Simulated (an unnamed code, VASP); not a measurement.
# GaAs: VASP beside the unnamed code, part 3 of 3

Wanted: the spread between two codes on one cell, functional and k mesh. The cell is taken from a series of runs on this material, whose earlier steps may have relaxed, scaled, displaced or heated it; both programs get it as it stands.

VASP 6.6.1 and the unnamed code.

So far: VASP: zone-centre phonons, PBEsol, pair 1; the unnamed code: zone-centre phonons, PBEsol, pair 1; Comparison; VASP: zone-centre phonons, PBEsol, pair 2; the unnamed code: zone-centre phonons, PBEsol, pair 2; Differences.

**8. The unnamed code: zone-centre phonons, PBEsol, pair 3**

Level of this step: the unnamed code beside VASP: Kohn-Sham DFT, plane waves, PBEsol (unnamed code).

Second derivatives magnify differences that forces hide, and they need a tight electronic threshold.

The cell is taken from a series of runs on this material, whose earlier steps may have relaxed, scaled, displaced or heated it; both programs get it as it stands.

The input, input.yaml:

```yaml
crystal:
  lattice:
    - [3.9909098697, 0.0, 0.0]
    - [-1.9954549348, 3.3525424514, 0.0]
    - [0.0, 0.0, 24.9]
  atoms:
    - { symbol: Ga, position: [0.3314692879, 0.6629385757, 0.4136246477] }
    - { symbol: As, position: [0.6685307121, 0.3370614243, 0.3895882037] }
  periodic: [true, true, false]
kpoints:
  mp_grid: { grid: [9, 9, 1] }
hamiltonian:
  xc: pbesol
  pseudopotentials: { kind: paw, paw: { folder: soft_1 }, xc_functional: pbe }
scf:
  occupations: { method: fixed }
output:
  eigenvalues: true
phonons:
  method: dfpt
```

Launch:

```bash
> dft run input.yaml --threads 4 --pin off --max-ram 16384MiB --backend cpu --events-out ev --progress --plain --runs-dir out
```

Numbers of over 12 decimals in the logs are rounded to 6 here.

Output:

```text
[...]
Crystal: 2 atoms, lattice volume = 333.154 Å³
Basis set: ecut = 420 eV, 6571 PW (Γ), exchange–correlation on 54×54×360 points (8 copies of the dense FFT grid, shifted against one another)
Bands: 18, of which v1, the nominal top of the filled ones, is band 14 counted from 1 (13 counted from 0)
Symmetry: 2 space group operations
k-points: 25 of 81 (time reversal used)
[...]
k-point 2: bands = [... 10 lower, -16.0962, -8.6181, -6.8534, -6.1411, -2.5166, -1.6150 (-1.6150°), 0.2312, 0.5124]
  k-point 24: bands = [... 10 lower, -15.3270, -10.4806, -7.6132, -6.0826, -2.6421, 0.2866 (0.2866°), 0.4369, 1.3527]
  ° read free of the cell's end (the report's vacuum.weakly_bound_levels)
[...]
ASR residual: 1.586e-4 → 0.000e0 eV/Å²; symmetrization residual: 2.282e-5 eV/Å²
  ASR residual per site (eV/Å²): 6.39e-5 1.59e-4
  Γ frequencies (cm⁻¹): 0.00 0.00 0.00 148.23 304.34 306.59
[...]
[key lines of the parts left out:]
SCF converged after 11 iterations
Free energy (F): -8555.872831 eV
Fermi energy:    -5.049528 eV
```

The job ended after 28 s (4 threads of Arm Neoverse V1, shared host; peak memory 1 GiB).

**9. VASP: zone-centre phonons, PBEsol, pair 3**

The same cell, functional and mesh now go to VASP, with its own data sets.

The input, INCAR:

```
SYSTEM = GaAs
PREC = Accurate
ENCUT = 500
EDIFF = 1E-08
NELM = 120
ISMEAR = 0
SIGMA = 0.01
LREAL = .FALSE.
ALGO = Normal
GGA = PS
NBANDS = 15
LORBIT = 11
LWAVE = .FALSE.
LCHARG = .FALSE.
ISIF = 2
IBRION = 8
LASPH = .TRUE.
GGA_COMPAT = .FALSE.
EFERMI = MIDGAP
NELMDL = -8
KPAR = 2
```

The input, POSCAR:

```
GaAs
1.0
    3.9909098697      0.0000000000      0.0000000000
   -1.9954549348      3.3525424514      0.0000000000
    0.0000000000      0.0000000000     24.9000000000
Ga As
1 1
Direct
    0.3314692879      0.6629385757      0.4136246477
    0.6685307122      0.3370614243      0.3895882037
```

The input, KPOINTS:

```
Automatic mesh
0
Gamma
9 9 1
0 0 0
```

Potentials, in the order of the species: Ga_d and As (PBE family, release 64).

Launch:

```bash
> mpirun -np 2 vasp_std
```

Output:

```text
[... set-up lines as in an earlier step ...]
 entering main loop
       N       E                     dE             d eps       ncg     rms          rms(c)
DAV:   1     0.831435842203E+02    0.83144E+02   -0.70225E+03   870   0.854E+02
DAV:   2    -0.875877178314E-01   -0.83231E+02   -0.79541E+02   939   0.174E+02
DAV:   3    -0.814201275523E+01   -0.80544E+01   -0.80072E+01   934   0.573E+01
DAV:   4    -0.848377150147E+01   -0.34176E+00   -0.34151E+00  1141   0.132E+01
[...]
DAV:  27    -0.809512859959E+01   -0.33025E-07   -0.21232E-10   788   0.148E-04    0.126E-05
DAV:  28    -0.809512862256E+01   -0.22965E-07   -0.10316E-10   718   0.829E-05    0.495E-06
DAV:  29    -0.809512862575E+01   -0.31960E-08    0.26084E-10   760   0.362E-05
   1 F= -.80951286E+01 E0= -.80951286E+01  d E =0.000000E+00
 Linear response reoptimize wavefunctions to high precision
DAV:   1    -0.809512862807E+01   -0.23128E-08    0.27710E-10   725   0.248E-05
DAV:   2    -0.809512862807E+01   -0.18190E-11    0.30922E-10   711   0.130E-05
 Linear response DOF=           6
 Linear response progress:
[...]
RMM:  12    -0.436012697855E-01    0.12065E-07    0.83199E-10  1578   0.450E-05    0.321E-06
RMM:  13    -0.436012928207E-01   -0.23035E-07    0.21839E-09  1507   0.273E-05    0.284E-06
RMM:  14    -0.436012909213E-01    0.18995E-08    0.32027E-09  1541   0.175E-05    0.121E-06
 first order change of Fermi-energy   0.15834E+01
 force on displaced ion       2 direction 2 :  -0.000 -12.552   0.117
 Linear response progress:
  Degree of freedom:   6/  6
       N       E                     dE             d eps       ncg     rms          rms(c)
RMM:   1    -0.636774868192E-01   -0.63677E-01    0.70126E-02  1556   0.118E+00
RMM:   2    -0.638794718950E-01   -0.20199E-03   -0.20712E-03  1323   0.290E-01    0.476E-02
RMM:   3    -0.638852867395E-01   -0.58148E-05   -0.27543E-04  1587   0.110E-01    0.252E-02
RMM:   4    -0.638850829617E-01    0.20378E-06   -0.53128E-05  1590   0.465E-02    0.934E-03
[...]
RMM:  15    -0.638724857435E-01   -0.52893E-07   -0.11991E-09  1436   0.992E-05    0.848E-06
RMM:  16    -0.638725426616E-01   -0.56918E-07   -0.41550E-10  1489   0.569E-05    0.457E-06
RMM:  17    -0.638725394582E-01    0.32034E-08   -0.15777E-10  1551   0.257E-05    0.244E-06
 first order change of Fermi-energy  -0.21845E+01
 force on displaced ion       2 direction 3 :   0.000   0.121  -2.890
 Linear response finished
```

Hardware: 2 MPI ranks of AMD EPYC 7R43 (Zen 3), shared host.

Parts of OUTCAR (step 9):

```text
  Total        0.5642620      1.4538569      0.0015352      0.0000000      0.0005469      0.0000000
  in kB        2.7136000      6.9917629      0.0073828      0.0000000      0.0026300      0.0000000
  external PRESSURE =       3.2375819 kB  Pullay stress =       0.0000000 kB

 POSITION                                       TOTAL-FORCE (eV/Angst)
 -----------------------------------------------------------------------------------
      0.00000      2.22253     10.29925         0.000000      0.000006      0.011293
      1.99545      1.13001      9.70075        -0.000000     -0.000006     -0.011293
 -----------------------------------------------------------------------------------
    total drift:                                0.000024     -0.000524     -0.000630

[... 1 part as in an earlier step ...]

[... 1 further part left out ...]
```

**10. Side by side**

What differs besides the data sets and the points named for the pairs above, as far as they apply: the data sets hold 28 valence electrons in the unnamed code (on its PAW soft_1 files) and 18 in VASP. Total energies have different zeros and are not compared.

Compared:

```
             quantity  unnamed  VASP  difference
optical mode 1 (cm⁻¹)   148.2  147.5     +0.50 %
optical mode 2 (cm⁻¹)   304.3  305.3     -0.30 %
optical mode 3 (cm⁻¹)   306.6  307.7     -0.35 %
```

Modes are paired by rising frequency, not by their patterns, so a pair may set unlike modes beside each other; they are those without the splitting of longitudinal modes. Where the cell holds vacuum, a pressure given here is an average over it and none of the material.

**11. Summary of results**

```yaml
r_m_s_difference_of_the_optical_zone_centre_modes_each_program_s_sorted_by_frequency_zone_centre_phonons_pbesol_pair_1: 0.69 cm⁻¹
difference_in_optical_mode_1_zone_centre_phonons_pbesol_pair_1: +0.7 %
r_m_s_difference_of_the_optical_zone_centre_modes_each_program_s_sorted_by_frequency_zone_centre_phonons_pbesol_pair_2: 0.97 cm⁻¹
difference_in_optical_mode_1_zone_centre_phonons_pbesol_pair_2: +0.6 %
r_m_s_difference_of_the_optical_zone_centre_modes_each_program_s_sorted_by_frequency_zone_centre_phonons_pbesol_pair_3: 0.92 cm⁻¹
```

**Reading.** The r.m.s. difference of the optical zone-centre modes, each program's sorted by frequency is 0.69 cm⁻¹ (zone-centre phonons, PBEsol, pair 1). The data sets hold unlike numbers of valence electrons (28 in the unnamed code and 18 in VASP), so part of the differences may come from the potentials. Among the rows given in per cent, the largest difference of the zone-centre phonons, PBEsol, pair 1 pair is in optical mode 1, +0.7 %. Among the rows given in per cent, the largest difference of the zone-centre phonons, PBEsol, pair 2 pair is in optical mode 1, +0.6 %. 1 further pair of this series is not shown here. How closely two codes agree says nothing of how well the functional describes the real material.

[Lines on the potential files, build, host, timing and source positions are cut from VASP's logs without a mark.]

[Logs are printed without paths, hosts, clocks, repeated set-up lines and the standing remarks that a program may print on its own settings, such as how far it seeks lower states.]

[Hosts, paths, dates, database ids (printed as entryN), source tags and the programs' standing remarks are cut or masked in the printed files.]

[VASP runs that did not converge can be left out without a line of their own.]
